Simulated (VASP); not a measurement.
# CrN (Pm-3m) in VASP: further runs

The runs below take CrN through single point, with PBE+U.

Everything below comes from runs of VASP 6.6.1. Logs are shortened: lines on timing, memory, paths and dates and some standing lists are left out, and cuts for length are marked.

## (1) The cell of the first run

It takes space group Pm-3m (No. 221, cubic). The conventional cell has a = 2.606 Å, b = 2.606 Å, c = 2.606 Å, α = 90.00°, β = 90.00°, γ = 90.00°. Within 3.0 Å of Cr (site symmetry m-3m) lie 8 N at 2.26 Å and 6 Cr at 2.61 Å. N (site symmetry m-3m) has 8 Cr at 2.26 Å and 6 N at 2.61 Å within 3.0 Å.

## (2) Single point, PBE+U, collinear spin, ferromagnetic start

INCAR

```
ALGO = Normal
EDIFF = 1E-6
ENCUT = 600
GGA = PE
GGA_COMPAT = False
ISIF = 2
ISMEAR = 0
ISPIN = 2
LASPH = True
LCHARG = False
LDAU = True
LDAUJ = 0 0
LDAUL = 2 -1
LDAUPRINT = 1
LDAUTYPE = 2
LDAUU = 7 0
LMAXMIX = 4
LORBIT = 11
LREAL = False
LWAVE = False
MAGMOM = 3 0
NBANDS = 20
NELM = 200
PREC = Accurate
SIGMA = 0.05
```

KPOINTS

```
k-points
0
Gamma
  7 7 7
```

POSCAR

```
CrN
1.0
    2.6064777300      0.0000000000      0.0000000000
    0.0000000000      2.6064777300      0.0000000000
    0.0000000000      0.0000000000      2.6064777300
Cr N
1 1
Direct
    0.0000000000      0.0000000000      0.0000000000
    0.5000000000      0.5000000000      0.5000000000
```

Potentials or basis: VASP PAW PBE potentials, release 64 (Cr_pv, N).

Command:

```sh
cat potpaw_PBE.64/Cr_pv/POTCAR potpaw_PBE.64/N/POTCAR > POTCAR
mpirun -np 1 vasp_std > vasp.out
```

OUTCAR:

```text
EDIFF = 1E-6
   ENCUT = 600
   GGA = PE
   ISIF = 2
   ISMEAR = 0
   ISPIN = 2
   LASPH = True
   LORBIT = 11
   LREAL = False
   NELM = 200
   PREC = Accurate

 ion  position               nearest neighbor table
   1  0.000  0.000  0.000-   2 2.26   2 2.26   2 2.26   2 2.26   2 2.26   2 2.26   2 2.26   2 2.26

   2  0.500  0.500  0.500-   1 2.26   1 2.26   1 2.26   1 2.26   1 2.26   1 2.26   1 2.26   1 2.26

  LATTYP: Found a simple cubic cell.
 ALAT       =     2.6064777300

  Lattice vectors:

 A1 = (   2.6064777300,   0.0000000000,   0.0000000000)
 A2 = (   0.0000000000,   2.6064777300,   0.0000000000)
 A3 = (   0.0000000000,   0.0000000000,   2.6064777300)

Analysis of symmetry for initial positions (statically):
=====================================================================
 Subroutine PRICEL returns:
 Original cell was already a primitive cell.

 Routine SETGRP: Setting up the symmetry group for a
 simple cubic supercell.

 Subroutine GETGRP returns: Found 48 space group operations
 (whereof 48 operations were pure point group operations)
 out of a pool of 48 trial point group operations.

The static configuration has the point symmetry O_h .

Analysis of symmetry for dynamics (positions and initial velocities):
=====================================================================
 Subroutine PRICEL returns:
 Original cell was already a primitive cell.

 Routine SETGRP: Setting up the symmetry group for a
 simple cubic supercell.

 Subroutine GETGRP returns: Found 48 space group operations
 (whereof 48 operations were pure point group operations)
 out of a pool of 48 trial point group operations.

The dynamic configuration has the point symmetry O_h .

Analysis of structural, dynamic, and magnetic symmetry:
=====================================================================
 Subroutine PRICEL returns:
 Original cell was already a primitive cell.

 Routine SETGRP: Setting up the symmetry group for a
 simple cubic supercell.

 Subroutine GETGRP returns: Found 48 space group operations
 (whereof 48 operations were pure point group operations)
 out of a pool of 48 trial point group operations.

The overall configuration has the point symmetry O_h .

 Subroutine INISYM returns: Found 48 space group operations
 (whereof 48 operations are pure point group operations),
 and found     1 'primitive' translations

----------------------------------------------------------------------------------------

                                     Primitive cell

  volume of cell :      17.7077

  direct lattice vectors                    reciprocal lattice vectors
     2.606477730  0.000000000  0.000000000     0.383659522  0.000000000  0.000000000
     0.000000000  2.606477730  0.000000000     0.000000000  0.383659522  0.000000000
     0.000000000  0.000000000  2.606477730     0.000000000  0.000000000  0.383659522

  length of vectors
     2.606477730  2.606477730  2.606477730     0.383659522  0.383659522  0.383659522

  position of ions in fractional coordinates (direct lattice)
     0.000000000  0.000000000  0.000000000
     0.500000000  0.500000000  0.500000000

  ion indices of the primitive-cell ions
   primitive index   ion index
                 1           1
                 2           2

----------------------------------------------------------------------------------------

 KPOINTS: k-points

Automatic generation of k-mesh.
 Grid dimensions read from file:
 generate k-points for:    7    7    7

 Generating k-lattice:

  Cartesian coordinates                     Fractional coordinates (reciprocal lattice)
     0.054808503  0.000000000  0.000000000     0.142857143  0.000000000  0.000000000
[... 68 lines left out ...]
   EFERMI =   0.00;   METHOD = LEGACY
   ISMEAR =     0;   SIGMA  =   0.05  broadening in eV -4-tet -1-fermi 0-gaus
   EFERMI_NEDOS =   21; number of points for ismear=-14 and -15
   IALGO  =     38    algorithm
   IMIX   =      4    mixing-type and parameters
     AMIX     =   0.40;   BMIX     =  1.00
     AMIX_MAG =   1.60;   BMIX_MAG =  1.00
  volume/ion in A,a.u.               =       8.85        59.75
  Fermi-wavevector in a.u.,A,eV,Ry     =   1.614992  3.051893 35.486717  2.608200
  Thomas-Fermi vector in A             =   2.709812
   LORBIT       =     11    0 simple, 1 ext, 2 COOP (PROOUT), +10 PAW based schemes
 LDA+U is selected, type is set to LDAUTYPE =  2
   angular momentum for each species LDAUL =     2   -1
   U (eV)           for each species LDAUU =   7.0  0.0
   J (eV)           for each species LDAUJ =   0.0  0.0
   GGA     = PE    functional components
   LHFCALC =     F    Hartree Fock is set to
   AEXX    =    0.0000 exact exchange contribution
   IVDW    =     0    specifies the selected vdW correction
   LEPSILON=     F    determine dielectric tensor
   LRPA    =     F    only Hartree local field effects (RPA)
 spin polarized calculation
 Gauss-broadening in eV      SIGMA  =   0.05
  energy-cutoff  :      600.00
  volume of cell :       17.71
 maximum number of plane-waves:       619
 NGX is ok and might be reduce to    24
   NGX = 11   NGY = 11   NGZ = 11

atom =   1  type =  1  l = 2

 onsite density matrix

spin component  1

  0.7203  0.0000 -0.0000 -0.0000 -0.0000
  0.0000  0.7203 -0.0000 -0.0000  0.0000
 -0.0000 -0.0000  0.9230 -0.0000  0.0000
 -0.0000 -0.0000 -0.0000  0.7203 -0.0000
 -0.0000  0.0000  0.0000 -0.0000  0.9230

spin component  2

  0.0815 -0.0000 -0.0000 -0.0000  0.0000
 -0.0000  0.0815  0.0000  0.0000  0.0000
 -0.0000  0.0000  0.0199 -0.0000  0.0000
 -0.0000  0.0000 -0.0000  0.0815 -0.0000
  0.0000  0.0000  0.0000 -0.0000  0.0199

 occupancies and eigenvectors

  o =  0.0199  v =  0.0000  0.0000  0.0000  0.0000  0.0000  0.0000  0.0000  0.0285 -0.0000 -0.9996      0.0000  0.0000  0.0000  0.0000  0.0000  0.0000  0.0000  0.0000  0.0000  0.0000
  o =  0.0199  v =  0.0000  0.0000  0.0000  0.0000  0.0000 -0.0000  0.0000 -0.9996 -0.0000 -0.0285      0.0000  0.0000  0.0000  0.0000  0.0000  0.0000  0.0000  0.0000  0.0000  0.0000
  o =  0.0815  v =  0.0000  0.0000  0.0000  0.0000  0.0000 -0.0087  0.0072  0.0000 -0.9999  0.0000      0.0000  0.0000  0.0000  0.0000  0.0000  0.0000  0.0000  0.0000  0.0000  0.0000
  o =  0.0815  v =  0.0000  0.0000  0.0000  0.0000  0.0000 -0.9859 -0.1670 -0.0000  0.0073 -0.0000      0.0000  0.0000  0.0000  0.0000  0.0000  0.0000  0.0000  0.0000  0.0000  0.0000
  o =  0.0815  v =  0.0000  0.0000  0.0000  0.0000  0.0000  0.1669 -0.9859 -0.0000 -0.0085 -0.0000      0.0000  0.0000  0.0000  0.0000  0.0000  0.0000  0.0000  0.0000  0.0000  0.0000
  o =  0.7203  v =  1.0000  0.0000  0.0000  0.0000  0.0000  0.0000  0.0000  0.0000  0.0000  0.0000      0.0000  0.0000  0.0000  0.0000  0.0000  0.0000  0.0000  0.0000  0.0000  0.0000
  o =  0.7203  v =  0.0000  0.9997  0.0000  0.0249  0.0000  0.0000  0.0000  0.0000  0.0000  0.0000      0.0000  0.0000  0.0000  0.0000  0.0000  0.0000  0.0000  0.0000  0.0000  0.0000
  o =  0.7203  v =  0.0000 -0.0249 -0.0000  0.9997  0.0000  0.0000  0.0000  0.0000  0.0000  0.0000      0.0000  0.0000  0.0000  0.0000  0.0000  0.0000  0.0000  0.0000  0.0000  0.0000
  o =  0.9230  v =  0.0000  0.0000 -0.9961 -0.0000 -0.0886  0.0000  0.0000  0.0000  0.0000  0.0000      0.0000  0.0000  0.0000  0.0000  0.0000  0.0000  0.0000  0.0000  0.0000  0.0000
  o =  0.9230  v =  0.0000  0.0000  0.0886  0.0000 -0.9961  0.0000  0.0000  0.0000  0.0000  0.0000      0.0000  0.0000  0.0000  0.0000  0.0000  0.0000  0.0000  0.0000  0.0000  0.0000

 number of electron      17.0000005 magnetization       3.0698446

 Free energy of the ion-electron system (eV)
  ---------------------------------------------------
  ext. energy  EPLUGINS =         0.00000000
  ---------------------------------------------------
  free energy    TOTEN  =       -12.31993041 eV

  energy without entropy =      -12.31692899  energy(sigma->0) =      -12.31842970

 E-fermi :   9.6492     XC(G=0): -13.3265

 val. band max:        9.6150456443   @ k =   0.2857   0.2857   0.1429
 cond. band min:       9.6513213031   @ k =   0.4286   0.2857   0.1429
 fundamental gap:      0.0362756588
 Fermi energy:         9.6492120078

 spin component 1

 k-point     1 :       0.0000    0.0000    0.0000
  band No.  band energies     occupation
      1     -33.5951      1.00000
      2     -33.5951      1.00000
      3     -33.5951      1.00000
      4      -6.4441      1.00000
      5       3.7809      1.00000
      6       3.7809      1.00000
[... 436 lines left out ...]
      6       2.9156      1.00000
[... 12 lines left out ...]
     19      34.0671      0.00000
     20      34.1934      0.00000
 Fermi energy:         9.6492120078

 spin component 2

 k-point     1 :       0.0000    0.0000    0.0000
  band No.  band energies     occupation
      1     -29.8639      1.00000
      2     -29.8639      1.00000
      3     -29.8639      1.00000
      4      -7.0618      1.00000
      5       8.8618      1.00000
      6       8.8618      1.00000
[... 449 lines left out ...]
     19      35.8312      0.00000
     20      36.3889      0.00000

------------------------ aborting loop because EDIFF is reached ----------------------------------------

  FORCE on cell =-STRESS in cart. coord.  units (eV):
  Direction    XX          YY          ZZ          XY          YZ          ZX
  --------------------------------------------------------------------------------------
  -------------------------------------------------------------------------------------
  Total        3.2623010      3.2623010      3.2623010     -0.0000000      0.0000000     -0.0000000
  in kB      295.1702310    295.1702310    295.1702310     -0.0000000      0.0000000     -0.0000000
  external PRESSURE =     295.1702310 kB  Pullay stress =       0.0000000 kB

 VOLUME and BASIS-vectors are now :
 -----------------------------------------------------------------------------
  energy-cutoff  :      600.00
  volume of cell :       17.71
      direct lattice vectors                 reciprocal lattice vectors
     2.606477730  0.000000000  0.000000000     0.383659522  0.000000000  0.000000000
     0.000000000  2.606477730  0.000000000     0.000000000  0.383659522  0.000000000
     0.000000000  0.000000000  2.606477730     0.000000000  0.000000000  0.383659522

 POSITION                                       TOTAL-FORCE (eV/Angst)
 -----------------------------------------------------------------------------------
      0.00000      0.00000      0.00000         0.000000      0.000000      0.000000
      1.30324      1.30324      1.30324         0.000000      0.000000      0.000000
 -----------------------------------------------------------------------------------
    total drift:                                0.000000      0.000000     -0.000000

  FREE ENERGIE OF THE ION-ELECTRON SYSTEM (eV)
  ---------------------------------------------------
  free  energy   TOTEN  =       -12.3199304085 eV

  energy  without entropy=      -12.3169289861  energy(sigma->0) =      -12.31842970

 total charge

# of ion       s       p       d       tot
------------------------------------------
    1        0.256   6.271   4.261  10.788
    2        1.282   2.356   0.000   3.638
--------------------------------------------------
tot          1.539   8.627   4.261  14.426

 magnetization (x)

# of ion       s       p       d       tot
------------------------------------------
    1        0.041   0.040   3.707   3.788
    2       -0.017  -0.630   0.000  -0.647
--------------------------------------------------
tot          0.024  -0.590   3.707   3.141
```

Run time: 28 s. Hardware: 1 thread of AMD EPYC 7R43 (Zen 3), shared host; peak memory 0.12 GiB.

What came out:

| Item | Value |
| --- | --- |
| Free energy | -12.3199 eV |
| Pressure | 29.5 GPa |
| Net moment | 3.07 μB per cell |
| Site moments | Cr +3.79; N -0.65 μB |
| Valence electrons inside the program's atomic spheres | Cr 10.79; N 3.64 |

Eigenvalues of the final occupation matrices:
| site | spin | trace | eigenvalues |
| --- | --- | --- | --- |
| site 1 d | 1 | 4.01 | 0.72 0.72 0.72 0.92 0.92 |
| site 1 d | 2 | 0.28 | 0.02 0.02 0.08 0.08 0.08 |

Caveat: the cell stands under pressure; an empty level that is flat over the whole mesh marks a ghost state of the potentials, not a band; a cell with one magnetic atom can't hold antiferromagnetic order, which such compounds often take.

## (3) Single point, PBE+U, collinear spin, ferrimagnetic start

INCAR

```
ALGO = Normal ; EDIFF = 1E-6
ENCUT = 600 ; GGA = PE
GGA_COMPAT = False ; ISIF = 2
ISMEAR = 0 ; ISPIN = 2
LASPH = True ; LCHARG = False
LDAU = True ; LDAUJ = 0 0
LDAUL = 2 -1 ; LDAUPRINT = 1
LDAUTYPE = 2 ; LDAUU = 7 0
LMAXMIX = 4 ; LORBIT = 11
LREAL = False ; LWAVE = False
MAGMOM = 3.74 -1 ; NBANDS = 20
NELM = 200 ; PREC = Accurate
SIGMA = 0.05
```

KPOINTS is that of step 2.

POSCAR is that of step 2.

Potentials or basis: VASP PAW PBE potentials, release 64 (Cr_pv, N).

Command:

```sh
cat potpaw_PBE.64/Cr_pv/POTCAR potpaw_PBE.64/N/POTCAR > POTCAR
mpirun -np 1 vasp_std > vasp.out
```

Wall time 27 s (1 thread of AMD EPYC 7R43 (Zen 3), shared host); peak memory 0.12 GiB.

It converged, with:

```yaml
Free_energy: -12.3199 eV
Pressure: 29.5 GPa
Net_moment: 3.07 μB per cell
Site_moments: Cr +3.79; N -0.65 μB
Valence_electrons_inside_the_program's_atomic_spheres: Cr 10.79; N 3.64
```

Levels at points of the mesh, in eV from the Fermi level:
Spin up:
| k point | band 6 | band 7 | band 8 | band 9 | band 10 | band 11 | band 12 | band 13 | band 14 | band 15 |
| --- | --- | --- | --- | --- | --- | --- | --- | --- | --- | --- |
| (0.00, 0.00, 0.00) | -5.87 | -0.56 | -0.56 | -0.56 | 0.29 | 0.29 | 0.29 | 6.24 | 6.83 | 14.95 |
Spin down:
| k point | band 4 | band 5 | band 6 | band 7 | band 8 | band 9 | band 10 | band 11 |
| --- | --- | --- | --- | --- | --- | --- | --- | --- |
| (0.00, 0.00, 0.00) | -16.71 | -0.79 | -0.79 | -0.79 | 3.03 | 3.03 | 7.19 | 7.19 |

Eigenvalues of the final occupation matrices:
```tsv
site	spin	trace	eigenvalues
site 1 d	1	4.01	0.72 0.72 0.72 0.92 0.92
site 1 d	2	0.28	0.02 0.02 0.08 0.08 0.08
```

Caveat: the cell stands under pressure; an empty level that is flat over the whole mesh marks a ghost state of the potentials, not a band; a cell with one magnetic atom can't hold antiferromagnetic order, which such compounds often take. The state reached can hang on the start; a lower one may exist.

## (4) Single point, PBE+U, collinear spin, ferrimagnetic start

INCAR

```
SYSTEM = CrN
PREC     = Accurate       ! precision mode
ENCUT    = 600            ! plane-wave cutoff, eV
EDIFF    = 1E-6           ! SCF threshold, eV
ISMEAR   = 0              ! smearing method
SIGMA    = 0.05           ! smearing width, eV
LREAL    = .False.        ! projectors in reciprocal space
LASPH    = .True.         ! aspherical terms in the spheres
NELM     = 200            ! most SCF steps
ALGO     = Normal         ! electronic algorithm
ISIF     = 2              ! what is computed and relaxed
LWAVE    = .False.        ! write WAVECAR
LCHARG   = .False.        ! write CHGCAR
ISPIN    = 2              ! spin polarisation
MAGMOM   = 3.74 -1        ! initial moments
LORBIT   = 11             ! projections on sites
LMAXMIX  = 4              ! l up to which the mixer works
LDAU     = .True.         ! DFT+U
LDAUTYPE = 2            
LDAUL    = 2 -1           ! shell
LDAUU    = 7 0            ! U, eV
LDAUJ    = 0 0          
LDAUPRINT= 1            
GGA      = PE             ! functional
NBANDS   = 20             ! bands
GGA_COMPAT= .False.
```

KPOINTS

```
Automatic mesh
0
Gamma
  7 7 7
  0 0 0
```

POSCAR is that of step 3.

Command:

```sh
cat potpaw_PBE.64/Cr_pv/POTCAR potpaw_PBE.64/N/POTCAR > POTCAR
mpirun -np 1 vasp_std > vasp.out
```

Run time: 32 s. Hardware: 1 thread of AMD EPYC 7R43 (Zen 3), shared host; peak memory 0.12 GiB.

Results (log left out):

```
Free energy                                           : -12.3199 eV
Pressure                                              : 29.5 GPa
Net moment                                            : 3.07 μB per cell
Site moments                                          : Cr +3.79; N -0.65 μB
Valence electrons inside the program's atomic spheres : Cr 10.79; N 3.64
```

Levels at points of the mesh, in eV from the Fermi level:
Spin up:
```csv
k point,band 6,band 7,band 8,band 9,band 10,band 11,band 12,band 13,band 14,band 15
"(0.00, 0.00, 0.00)",-5.87,-0.56,-0.56,-0.56,0.29,0.29,0.29,6.24,6.83,14.95
```
Spin down:
| k point | band 4 | band 5 | band 6 | band 7 | band 8 | band 9 | band 10 | band 11 |
| --- | --- | --- | --- | --- | --- | --- | --- | --- |
| (0.00, 0.00, 0.00) | -16.71 | -0.79 | -0.79 | -0.79 | 3.03 | 3.03 | 7.19 | 7.19 |

Eigenvalues of the final occupation matrices:
| site | spin | trace | eigenvalues |
| --- | --- | --- | --- |
| site 1 d | 1 | 4.01 | 0.72 0.72 0.72 0.92 0.92 |
| site 1 d | 2 | 0.28 | 0.02 0.02 0.08 0.08 0.08 |

Caveat: the cell stands under pressure; an empty level that is flat over the whole mesh marks a ghost state of the potentials, not a band; a cell with one magnetic atom can't hold antiferromagnetic order, which such compounds often take. The state reached can hang on the start; a lower one may exist.

## (5) Single point, PBE+U, collinear spin, ferromagnetic start

INCAR

```
SYSTEM = CrN
PREC = Accurate
ENCUT = 600
EDIFF = 1E-6
ISMEAR = 0
SIGMA = 0.05
LREAL = .False.
LASPH = .True.
NELM = 200
ALGO = Normal
ISIF = 2
LWAVE = .False.
LCHARG = .False.
ISPIN = 2
MAGMOM = 3 0
LORBIT = 11
LMAXMIX = 4
LDAU = .True.
LDAUTYPE = 2
LDAUL = 2 -1
LDAUU = 7 0
LDAUJ = 0 0
LDAUPRINT = 1
GGA = PE
NBANDS = 20
GGA_COMPAT = .False.
```

KPOINTS

```
regular mesh
0
Gamma
  7 7 7
  0 0 0
```

POSCAR is that of step 4.

Command:

```sh
cat potpaw_PBE.64/Cr_pv/POTCAR potpaw_PBE.64/N/POTCAR > POTCAR
mpirun -np 1 vasp_std > vasp.out
```

Wall time 36 s (1 thread of AMD EPYC 7R43 (Zen 3), shared host); peak memory 0.12 GiB.

Results (log left out):

```yaml
Free_energy: -12.3199 eV
Pressure: 29.5 GPa
Net_moment: 3.07 μB per cell
Site_moments: Cr +3.79; N -0.65 μB
Valence_electrons_inside_the_program's_atomic_spheres: Cr 10.79; N 3.64
```

Levels at points of the mesh, in eV from the Fermi level:
Spin up:
```csv
k point,band 8,band 9,band 10,band 11,band 12,band 13
"(0.00, 0.00, 0.00)",-0.56,-0.56,0.29,0.29,0.29,6.24
```
Spin down:
```tsv
k point	band 4	band 5	band 6	band 7	band 8	band 9	band 10	band 11
(0.00, 0.00, 0.00)	-16.71	-0.79	-0.79	-0.79	3.03	3.03	7.19	7.19
```

Eigenvalues of the final occupation matrices:
```tsv
site	spin	trace	eigenvalues
site 1 d	1	4.01	0.72 0.72 0.72 0.92 0.92
site 1 d	2	0.28	0.02 0.02 0.08 0.08 0.08
```

Caveat: the cell stands under pressure; an empty level that is flat over the whole mesh marks a ghost state of the potentials, not a band; a cell with one magnetic atom can't hold antiferromagnetic order, which such compounds often take.
